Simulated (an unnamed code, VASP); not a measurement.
**Cross-check of GaSbF2 (honeycomb GaSb sheet capped with F on both sides) between VASP and the unnamed code**

Aim: how closely do two programs agree when they are given the same cell, functional and k mesh? Of the first pair: The structure shown is the start of the unnamed-code relaxation below; VASP solves that cell, so the two are compared at the walk's first step.

Method: plane waves, with VASP 6.6.1 beside it; PBE, in the unnamed code.

## (1) Set-up

The cell holds 4 atoms: 1 Ga, 1 Sb and 2 F. Cell: a = 4.620 Å, b = 4.620 Å, c = 17.350 Å, α = 90.0°, β = 90.0°, γ = 120.0°. As first built, before any earlier steps moved the atoms or strained the cell (in the runner's words): own sheet built from covalent radii; start for a relaxation. Vacuum lies along c.

## (2) the unnamed code: relaxation, PBE

The unnamed code runs on its default PAW (the set named soft_2) files.

The two programs are compared at the cell with which this relaxation starts, whose forces are those of its first step.

input.yaml reads:

```yaml
crystal:
  lattice:
    - [4.619559, 0.0, 0.0]
    - [-2.309779, 4.000655, 0.0]
    - [0.0, 0.0, 17.35]
  atoms:
    - { symbol: Ga, position: [0.33333333, 0.66666667, 0.51974063] }
    - { symbol: Sb, position: [0.66666667, 0.33333333, 0.4851585] }
    - { symbol: F, position: [0.33333333, 0.66666667, 0.62291066] }
    - { symbol: F, position: [0.66666667, 0.33333333, 0.3721902] }
kpoints:
  mp_grid: { grid: [4, 4, 1] }
scf:
  occupations: { method: fermi_dirac, width: 0.05 }
  max_iter: 100
hamiltonian:
  xc: pbe
relax:
  adjacent_minimum: "off"
  f_tol: 0.05
  max_steps: 40
  cell: { fix: [c, alpha, beta] }
```

On the command line:

```
$ dft run input.yaml --threads 4 --pin off --max-ram 10240MiB --backend cpu --events-out ev --progress --plain --runs-dir out
```

Numbers of over 12 decimals in the logs are rounded to 6 here.

Log:

```text
Engine: dft, aarch64-unknown-linux-gnu
Pseudopotentials: kind: paw
Pseudopotential: Ga, paw, valence charge 13, recommended cutoff 420 eV (normal), Ga.paw
Pseudopotential: Sb, paw, valence charge 15, recommended cutoff 420 eV (normal), Sb.paw
Pseudopotential: F, paw, valence charge 7, recommended cutoff 420 eV (normal), F.paw
Functional definition: PBE
  parameter kappa = 0.804
  parameter beta = 0.066725
  exchange = pbe_x(kappa = kappa, mu = beta*pi^2/3)
  correlation = pbe_c(beta = beta)
Crystal: 4 atoms, lattice volume = 320.650 Å³
Basis set: ecut = 420 eV, 6315 PW (Γ), exchange–correlation on 64×64×240 points (8 copies of the dense FFT grid, shifted against one another)
Bands: 26, of which v1, the nominal top of the filled ones, is band 21 counted from 1 (20 counted from 0)
Symmetry: 6 space group operations
Space group: P3m1 (ITA 156), of the structure as read, at distance tolerance 6.8e-5 Å
k-points: 4 of 16 (time reversal used)
Non-local potential: Ga, projectors of the file, l = 0: 2, l = 1: 2, l = 2: 3, l = 3: 1
Non-local potential: Sb, projectors of the file, l = 0: 2, l = 1: 2, l = 2: 2, l = 3: 2
Non-local potential: F, projectors of the file, l = 0: 2, l = 1: 2, l = 2: 1
PAW form: soft (Blöchl's): semilocal exchange-correlation on the pseudo side does not see the compensation charge
PAW one-centre angular grid: Ga, 590 points (default); XC on 64 Gauss nodes
PAW one-centre angular grid: Sb, 590 points (default); XC on 64 Gauss nodes
PAW one-centre angular grid: F, 110 points (default); XC on 64 Gauss nodes
Initial density: superposition of atomic densities (neutral atoms: chi_scale 0, normalization atom), corrected by the library's trained network
Initial wavefunctions: pseudopotential atomic-orbital guess
Functional: x = pbe(κ = 0.804, μ = 0.219515), c = pbe(β = 0.066725)
SCF iter   1: F=—  HF=-11884.050443 eV  |F-HF|=—  |Δ(HF+E_count)|=         —  Δρ=2.61e-3  dr2=2.28e-2  ethr=1.77e-3  ⟨swp⟩=7.2  Hψ=549  notcnv=0
preconditioner: auto → LDOS  [insulator: Δε(μ)=0.148 eV  Ē_g=12.226 eV  σ=0.050 eV  W_gap=0.61  n_scr=52 (ndim 8)  ℏωp=11.0 eV  f_vac=0.703  D(μ)=1.04/eV (n_scr^D=4)  ε∞_Penn≈1.8  β→1.0]
SCF iter   2: F=—  HF=-11884.046707 eV  |F-HF|=—  |Δ(HF+E_count)|=   3.74e-3  Δρ=1.30e-3  dr2=2.58e-3  ethr=5.43e-5  ⟨swp⟩=2.5  Hψ=239  notcnv=0  defer=3
SCF iter   3: F=—  HF=-11884.046656 eV  |F-HF|=—  |Δ(HF+E_count)|=   5.12e-5  Δρ=6.78e-4  dr2=1.07e-3  ethr=6.14e-6  ⟨swp⟩=2.0  Hψ=199  notcnv=0  defer=3
SCF iter   4: F=—  HF=-11884.046307 eV  |F-HF|=—  |Δ(HF+E_count)|=   3.49e-4  Δρ=1.85e-4  dr2=9.59e-5  ethr=2.54e-6  ⟨swp⟩=2.0  Hψ=153  notcnv=0  defer=3
SCF iter   5: F=—  HF=-11884.046326 eV  |F-HF|=—  |Δ(HF+E_count)|=   1.96e-5  Δρ=5.68e-5  dr2=1.04e-5  ethr=2.28e-7  ⟨swp⟩=2.0  Hψ=186  notcnv=0  defer=3
SCF iter   6: F=—  HF=-11884.046325 eV  |F-HF|=—  |Δ(HF+E_count)|=   9.26e-7  Δρ=1.86e-5  dr2=8.72e-7  ethr=2.47e-8  ⟨swp⟩=2.0  Hψ=186  notcnv=0  defer=3
SCF iter   7: F=-11884.046326 eV  HF=-11884.046326 eV  |F-HF|=2.09e-7  |Δ(HF+E_count)|=   7.17e-7  Δρ=4.81e-6  dr2=5.82e-8  ethr=2.38e-10  ⟨swp⟩=4.0  Hψ=459  notcnv=0
SCF 1 converged in 7 iterations: F = -11884.046326 eV  dr2 = 5.82e-8
  greatest PAW one-centre occupation: 0.996 electrons in one spin orbital (limit 2), on the Sb atom at site 1 (counted from 0), in its partial waves of l = 2
relax step   1: F+E_penalty+E_count = -11884.04632641 eV  Δ(F+E_penalty+E_count) = +0.000e0 eV  max|allowed force component| = 4.541e-1 eV/Å  Δτ_max = 0.0000 Å  P = -0.152 GPa  Ω = 320.650 Å³  fix = [c, alpha, beta]  reactions: c -0.466 GPa  (7 SCF iters, dr2 threshold 1.00e-7 eV, accepted)
[...]
relax step   2: F+E_penalty+E_count = -11884.04909524 eV  Δ(F+E_penalty+E_count) = -2.769e-3 eV  max|allowed force component| = 1.496e-1 eV/Å  Δτ_max = 0.0398 Å  P = +0.077 GPa  Ω = 321.443 Å³  energy of the carried Pulay correction = -4.197e-4 eV  fix = [c, alpha, beta]  reactions: c +0.062 GPa  (6 SCF iters, dr2 threshold 4.00e-7 eV, accepted)
[...]
relax step   3: F+E_penalty+E_count = -11884.05115117 eV  Δ(F+E_penalty+E_count) = -2.056e-3 eV  max|allowed force component| = 2.508e-2 eV/Å  Δτ_max = 0.0176 Å  P = +0.008 GPa  Ω = 321.659 Å³  energy of the carried Pulay correction = -5.343e-4 eV  fix = [c, alpha, beta]  reactions: c -0.003 GPa  (5 SCF iters, dr2 threshold 4.00e-7 eV, accepted)
[...]
relax step   4: F+E_penalty+E_count = -11884.05163613 eV  Δ(F+E_penalty+E_count) = -4.850e-4 eV  max|allowed force component| = 2.497e-2 eV/Å  Δτ_max = 0.0000 Å  P = +0.011 GPa  Ω = 321.659 Å³  fix = [c, alpha, beta]  reactions: c -0.016 GPa  stress off target by 2.51e-2 GPa on what of the cell is left free  SCF on the basis re-selected at this cell (its energy is not comparable with the rows above)  (7 SCF iters)
basis re-selected at this cell: Δ(F+E_penalty+E_count) = -4.850e-4 eV, ΔP = +0.003 GPa vs the last step (what re-selecting the basis moved, of the pressure what is left beyond the Pulay correction that the steps carried, after the strain that the cell walked since its last selection, with what the two solves' SCF thresholds leave and, on support functions, any second-order correction that the steps lacked; it is no m [...]
SCF converged after 7 iterations
Free energy (F): -11884.051636 eV
Harris-Foulkes:  -11884.051636 eV  (|F-HF|=1.25e-8)
Internal energy: -11884.041583 eV  (E = F + TS)
E sigma→0 (E₀):  -11884.046610 eV
Entropy (-TS):   -0.010053 eV (-2.513 meV/atom)
Fermi energy:    -3.903402 eV
--- Per-component energies (eV) ---
  E_band       = -760.427202
  E_kinetic    = 731.802310
  E_local      = -19401.201203  (includes V_loc(G=0)·N_el)
  E_nonlocal   = 936.027697
  E_hartree    = 9184.775130
  E_xc         = -364.335306
  E_vxc        = -354.958661  (∫ρ·V_xc dr)
  E_paw        = -6967.307878  (= ΣΔE_a)
  E_vpaw       = -1041.651627  (= ΣTr[D̂ρ^β])
  E_aug_tail   = 0.003941  (compensation charges beyond the density's cutoff)
  E_ewald      = 3996.193725
  E_smearing   = -0.010053  (= −TS)
  E_closure    = -0.000000  (closes the sum)
  Σ components = -11884.051636   (vs F -11884.051636, Δ=0.00e0)
--- Forces (eV/Å), atoms counted from 1 ---
  atom   1  Ga     0.00000000    -0.00000000     0.01478993
  atom   2  Sb    -0.00000000     0.00000000    -0.02496797
  atom   3  F      0.00000000     0.00000000    -0.00508640
  atom   4  F     -0.00000000    -0.00000000     0.01526556
  max |Σ_I F_I| component: 1.12e-6 eV/Å
--- Stress (GPa, compression-positive) ---
        0.025070       0.000000       0.000000
        0.000000       0.025070       0.000000
        0.000000       0.000000      -0.016273
  P = ⅓ Tr σ = 0.0113 GPa (0.113 kbar)
--- Relaxed structure (3 steps of the walk, 3 accepted, 1 SCFs on fresh bases) ---
  F+E_penalty+E_count = -11884.05163613 eV   max|allowed force component| = 2.497e-2 eV/Å   (the final SCF, on the basis selected at the relaxed cell)
  cell:  # Å, volume = 321.6594 Å³
    - [4.626825, -2.89129206923462e-7, 0]
    - [-2.313412, 4.006948, 0]
    - [0, 0, 17.35]
  atoms:
    - { symbol: Ga, position: [0.333333, 0.666667, 0.518936] }
    - { symbol: Sb, position: [0.666667, 0.333333, 0.485351] }
    - { symbol: F, position: [0.333333, 0.666667, 0.622118] }
    - { symbol: F, position: [0.666667, 0.333333, 0.373595] }
```

Wall time 3 s (4 threads of Arm Neoverse V2, shared host); peak memory 0.54 GiB.

## (3) VASP: single point, PBE, start cell, pair 1

The same cell, functional, mesh and smearing now go to VASP, with its own data sets.

Lines of VASP's logs that name or quote its potential files are left out.

INCAR reads:

```
SYSTEM = GaSbF2
PREC = Accurate
ENCUT = 520
EDIFF = 1E-06
NELM = 120
ISMEAR = -1
SIGMA = 0.05
LREAL = .FALSE.
ALGO = Normal
GGA = PE
NBANDS = 22
LORBIT = 11
LWAVE = .FALSE.
LCHARG = .FALSE.
ISIF = 2
LASPH = .TRUE.
GGA_COMPAT = .FALSE.
EFERMI = MIDGAP
```

POSCAR reads:

```
GaSbF2
1.0
    4.6195590000      0.0000000000      0.0000000000
   -2.3097790000      4.0006550000      0.0000000000
    0.0000000000      0.0000000000     17.3500000000
Ga Sb F
1 1 2
Direct
    0.3333332195      0.6666665833      0.5197406340
    0.6666665640      0.3333334167      0.4851585014
    0.3333332195      0.6666665833      0.6229106628
    0.6666665640      0.3333334167      0.3721902017
```

KPOINTS reads:

```
Automatic mesh
0
Gamma
4 4 1
0 0 0
```

PAW data sets: Ga_d, Sb and F (PBE family, release 64).

On the command line:

```
$ mpirun -np 1 vasp_std
```

Log:

```text
[banner, memory and clock lines left out]
running    1 mpi-ranks, on    1 nodes
 distrk:  each k-point on    1 cores,    1 groups
 distr:  one band on    1 cores,    1 groups

 POSCAR found type information on POSCAR GaSbF
 POSCAR found :  3 types and       4 ions
 LDA part: xc-table for (Slater+PW92), standard interpolation
 POSCAR, INCAR and KPOINTS ok, starting setup
 FFT: planning ... GRIDC
 FFT: planning ... GRID_SOFT
 FFT: planning ... GRID
 WAVECAR not read
 entering main loop
       N       E                     dE             d eps       ncg     rms          rms(c)
DAV:   1     0.293675492866E+03    0.29368E+03   -0.12348E+04   184   0.115E+03
DAV:   2     0.391903451199E+02   -0.25449E+03   -0.23380E+03   250   0.281E+02
DAV:   3    -0.160973044917E+02   -0.55288E+02   -0.54582E+02   208   0.135E+02
DAV:   4    -0.182026007506E+02   -0.21053E+01   -0.20998E+01   222   0.329E+01
DAV:   5    -0.182564213501E+02   -0.53821E-01   -0.53789E-01   212   0.481E+00    0.859E+00
DAV:   6    -0.161366168855E+02    0.21198E+01   -0.79485E+00   276   0.280E+01    0.400E+00
DAV:   7    -0.160996549436E+02    0.36962E-01   -0.73970E-01   212   0.542E+00    0.221E+00
DAV:   8    -0.160403670927E+02    0.59288E-01   -0.11198E-01   220   0.283E+00    0.668E-01
DAV:   9    -0.160317702083E+02    0.85969E-02   -0.25186E-02   290   0.168E+00    0.181E-01
DAV:  10    -0.160340852870E+02   -0.23151E-02   -0.74872E-03   206   0.535E-01    0.136E-01
DAV:  11    -0.160361787555E+02   -0.20935E-02   -0.19954E-03   226   0.249E-01    0.409E-02
DAV:  12    -0.160366750802E+02   -0.49632E-03   -0.76143E-04   206   0.203E-01    0.322E-02
DAV:  13    -0.160372908149E+02   -0.61573E-03   -0.10299E-03   200   0.177E-01    0.224E-02
DAV:  14    -0.160373000052E+02   -0.91903E-05   -0.15164E-04   226   0.960E-02    0.151E-02
DAV:  15    -0.160372639460E+02    0.36059E-04   -0.45271E-05   202   0.596E-02    0.953E-03
DAV:  16    -0.160372347229E+02    0.29223E-04   -0.97619E-06   242   0.275E-02    0.397E-03
DAV:  17    -0.160372367717E+02   -0.20488E-05   -0.50740E-06   150   0.165E-02    0.370E-03
DAV:  18    -0.160372351131E+02    0.16586E-05   -0.17048E-06   162   0.780E-03    0.328E-03
DAV:  19    -0.160372630564E+02   -0.27943E-04   -0.20134E-06   168   0.698E-03    0.109E-03
DAV:  20    -0.160372659456E+02   -0.28892E-05   -0.10719E-07   148   0.296E-03    0.840E-04
DAV:  21    -0.160372682534E+02   -0.23078E-05   -0.10282E-07   136   0.191E-03    0.347E-04
DAV:  22    -0.160372689756E+02   -0.72225E-06   -0.34246E-08   136   0.114E-03
   1 F= -.16037269E+02 E0= -.16032933E+02  d E =-.867257E-02
```

From OUTCAR (step 3):

```text
ion  position               nearest neighbor table
   1  0.333  0.667  0.520-   3 1.79   2 2.73   2 2.73   2 2.73
   2  0.667  0.333  0.485-   4 1.96   1 2.73   1 2.73   1 2.73
   3  0.333  0.667  0.623-   1 1.79
   4  0.667  0.333  0.372-   2 1.96

  LATTYP: Found a hexagonal cell.
 ALAT       =     4.6195590000
 C/A-ratio  =     3.7557697607

 Subroutine GETGRP returns: Found  6 space group operations
 (whereof  6 operations were pure point group operations)

The static configuration has the point symmetry C_3v.

 Found      4 irreducible k-points:

   k-points           NKPTS =      4   k-points in BZ     NKDIM =      4   number of bands    NBANDS=     22

   dimension x,y,z NGX =    36 NGY =   36 NGZ =  140
   dimension x,y,z NGXF=    72 NGYF=   72 NGZF=  280

   ENCUT  =  520.0 eV  38.22 Ry    6.18 a.u.   8.59  8.59 32.26*2*pi/ulx,y,z

   NELECT =      32.0000    total number of electrons

 k-points in reciprocal lattice and weights: Automatic mesh
   0.00000000  0.00000000  0.00000000       0.062
   0.25000000  0.00000000  0.00000000       0.375
   0.50000000  0.00000000  0.00000000       0.188
   0.25000000  0.25000000  0.00000000       0.375

 average (electrostatic) potential at core
       1 -74.5684       2 -97.4108       3 -82.9877       4 -83.6952

 E-fermi :  -4.6109

 k-point     1 :       0.0000    0.0000    0.0000
  band No.  band energies     occupation
    ...
     13      -7.6788      2.00000
     14      -7.6788      2.00000
     15      -4.7028      1.72575
     16      -4.7028      1.72571
     17      -4.5622      0.54864
     18      -2.8500      0.00000
     19      -0.5928      0.00000
     20      -0.5928      0.00000
     21       1.2836      0.00000
     22       2.2896      0.00000

 k-point     2 :       0.2500    0.0000    0.0000
  band No.  band energies     occupation
    ...
     12      -8.4507      2.00000
     13      -7.7177      2.00000
     14      -7.6987      2.00000
     15      -6.7795      2.00000
     16      -5.1949      1.99998
     17      -2.9047      0.00000
     18      -2.3499      0.00000
     19       0.1950      0.00000
     20       0.9592      0.00000
     21       1.8297      0.00000
    ...

 k-point     3 :       0.5000    0.0000    0.0000
  band No.  band energies     occupation
    ...
     12      -8.5104      2.00000
     13      -7.7559      2.00000
     14      -7.6819      2.00000
     15      -7.3265      2.00000
     16      -5.5311      2.00000
     17      -2.9288      0.00000
     18      -1.7868      0.00000
     19       0.4418      0.00000
     20       3.0483      0.00000
     21       3.1621      0.00000
    ...

  Total       -0.0417889     -0.0417889     -0.7837097     -0.0000000      0.0000000      0.0000000
  in kB       -0.2088048     -0.2088048     -3.9159281     -0.0000000      0.0000000      0.0000000
  external PRESSURE =      -1.4445125 kB  Pullay stress =       0.0000000 kB

  energy-cutoff  :      520.00
  volume of cell :      320.65
      direct lattice vectors                 reciprocal lattice vectors
     4.619559000  0.000000000  0.000000000     0.216470880  0.124979508  0.000000000
    -2.309779000  4.000655000  0.000000000     0.000000000  0.249959069  0.000000000
     0.000000000  0.000000000 17.350000000     0.000000000  0.000000000  0.057636888

 POSITION                                       TOTAL-FORCE (eV/Angst)
 -----------------------------------------------------------------------------------
      0.00000      2.66710      9.01750        -0.000000      0.000000     -0.152694
      2.30978      1.33355      8.41750        -0.000000      0.000000     -0.392864
      0.00000      2.66710     10.80750        -0.000000      0.000000      0.107197
      2.30978      1.33355      6.45750         0.000000     -0.000000      0.438361
 -----------------------------------------------------------------------------------
    total drift:                                0.002240      0.000132     -0.000860

  FREE ENERGIE OF THE ION-ELECTRON SYSTEM (eV)
  ---------------------------------------------------
  free  energy   TOTEN  =       -16.0372689756 eV

  energy  without entropy=      -16.0285964024  energy(sigma->0) =      -16.03293269

 total charge
# of ion       s       p       d       tot
------------------------------------------
    1        0.874   0.714  10.042  11.630
    2        1.152   1.171   0.053   2.377
    3        1.744   4.313   0.000   6.056
    4        1.749   4.294   0.000   6.043
--------------------------------------------------
tot          5.519  10.492  10.095  26.106

[... 1 further part left out ...]
```

## (4) Comparison

Known differences besides the potentials themselves: the data sets hold 42 valence electrons in the unnamed code (on its default PAW (the set named soft_2) files) and 32 in VASP; the cutoff is 420 eV in the unnamed code and 520 eV in VASP. Total energies have different zeros and are not compared.

Forces (eV/Å; atoms numbered as in POSCAR):

| atom | unnamed code x, y, z | VASP x, y, z |
| --- | --- | --- |
| Ga1 | 0.000, 0.000, -0.017 | 0.000, 0.000, -0.153 |
| Sb2 | 0.000, 0.000, -0.410 | 0.000, 0.000, -0.393 |
| F3 | 0.000, 0.000, -0.027 | 0.000, 0.000, 0.107 |
| F4 | 0.000, 0.000, 0.454 | 0.000, 0.000, 0.438 |

The forces differ by 55 meV/Å r.m.s., which is 31.1 % of the r.m.s. force of 0.178 eV/Å (both taken over all components). Where the cell holds vacuum, a pressure given here is an average over it and none of the material.

## (5) Further runs

Further runs change the set-up of one program: the unnamed code's method, potentials or start, or VASP's data sets, cutoff or form of LDA. The table gives that difference for each run.

| run | r.m.s. force difference (meV/Å) |
| --- | --- |
| as above | 55 |
| VASP with the data sets Ga_d, Sb_d_GW and F | 74 |

## (6) the unnamed code: relaxation, PBE

This run makes the geometry at which the two programs are then compared.

The structure compared here is the end of the unnamed-code relaxation.

This is the run of step 2 again, met here at its other cell.

## (7) VASP: single point, PBE, cell relaxed in part, pair 2

The same cell, functional, mesh and smearing now go to VASP, with its own data sets.

Edit INCAR of step 3 so:

```diff
@@ -2,3 +2,3 @@
 PREC = Accurate
-ENCUT = 520
+ENCUT = 600
 EDIFF = 1E-06
```

POSCAR reads:

```
GaSbF2
1.0
    4.6268250847     -0.0000002891      0.0000000000
   -2.3134122920      4.0069482068      0.0000000000
    0.0000000000      0.0000000000     17.3500000000
Ga Sb F
1 1 2
Direct
    0.3333333333      0.6666666667      0.5189358443
    0.6666666667      0.3333333333      0.4853511269
    0.3333333333      0.6666666667      0.6221178015
    0.6666666667      0.3333333333      0.3735952173
```

KPOINTS is that of step 3.

On the command line:

```
$ mpirun -np 1 vasp_std
```

Log:

```text
[... set-up lines as in an earlier step ...]
 entering main loop
       N       E                     dE             d eps       ncg     rms          rms(c)
DAV:   1     0.298704674596E+03    0.29870E+03   -0.13574E+04   184   0.131E+03
DAV:   2     0.343608559224E+02   -0.26434E+03   -0.25138E+03   256   0.298E+02
DAV:   3    -0.163231732829E+02   -0.50684E+02   -0.49996E+02   212   0.135E+02
DAV:   4    -0.182180802665E+02   -0.18949E+01   -0.18902E+01   232   0.321E+01
[...]
DAV:  15    -0.160459077145E+02    0.32565E-04   -0.48288E-05   200   0.577E-02    0.985E-03
DAV:  16    -0.160458776700E+02    0.30044E-04   -0.95426E-06   244   0.284E-02    0.422E-03
DAV:  17    -0.160458783630E+02   -0.69301E-06   -0.49373E-06   150   0.152E-02
   1 F= -.16045878E+02 E0= -.16040857E+02  d E =-.100428E-01
```

From OUTCAR (step 7):

```text
  Total       -0.0373901     -0.0373901      0.1392718      0.0000000     -0.0000000      0.0000000
  in kB       -0.1862391     -0.1862391      0.6937094      0.0000000     -0.0000000      0.0000000
  external PRESSURE =       0.1070771 kB  Pullay stress =       0.0000000 kB

 POSITION                                       TOTAL-FORCE (eV/Angst)
 -----------------------------------------------------------------------------------
      0.00000      2.67130      9.00354        -0.000000      0.000000     -0.117198
      2.31341      1.33565      8.42084        -0.000000     -0.000000      0.008501
      0.00000      2.67130     10.79374        -0.000000      0.000000      0.126577
      2.31341      1.33565      6.48188         0.000000     -0.000000     -0.017880
 -----------------------------------------------------------------------------------
    total drift:                                0.000001     -0.000001      0.002272

  FREE ENERGIE OF THE ION-ELECTRON SYSTEM (eV)
  ---------------------------------------------------
  free  energy   TOTEN  =       -16.0458783630 eV

  energy  without entropy=      -16.0358355790  energy(sigma->0) =      -16.04085697

[... 1 part as in an earlier step ...]

[... 2 further parts left out ...]
[key lines of the parts left out:]
E-fermi :  -4.5923
```

(Part 1 of 2 ends here.)

[Lines on the potential files, build, host, timing and source positions are cut from VASP's logs without a mark.]

[Logs are printed without paths, hosts, clocks, repeated set-up lines and the standing remarks that a program may print on its own settings, such as how far it seeks lower states.]

[Hosts, paths, dates, database ids (printed as entryN), source tags and the programs' standing remarks are cut or masked in the printed files.]

[VASP runs that did not converge can be left out without a line of their own.]
